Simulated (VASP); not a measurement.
KI (rock salt): the cohesive energy from VASP (plane waves, PAW) at several levels of theory. Atoms are spin-polarised in a large box without symmetry, with the spin fixed by Hund's rule, and may not be in the lowest state of each functional; no zero-point energy is added. Spin-orbit coupling is left out, which shifts such energies by up to tenths of an eV for the heavy elements here.

```json
[
 {"level": "LDA", "cohesive energy (eV/atom)": "2.94"},
 {"level": "PBE", "cohesive energy (eV/atom)": "2.60"},
 {"level": "PBEsol", "cohesive energy (eV/atom)": "2.72"},
 {"level": "RPBE", "cohesive energy (eV/atom)": "2.44"},
 {"level": "PBE-D3(BJ)", "cohesive energy (eV/atom)": "2.82"},
 {"level": "HSE06", "cohesive energy (eV/atom)": "2.62"}
]
```

The cell of the LDA run:

```
CELL_PARAMETERS angstrom
      0.00000     3.41426     3.41426
      3.41426     0.00000     3.41426
      3.41426     3.41426     0.00000
ATOMIC_POSITIONS crystal
  K  0.00000 0.00000 0.00000
  I  0.50000 0.50000 0.50000
```

Only levels that ran to the end are used. Left out are those held back, those with too coarse a band path, GW runs whose mesh misses a band edge, hybrids' fits of cells that aren't cubic and levels without matching references; a question may draw on a part of the rest.
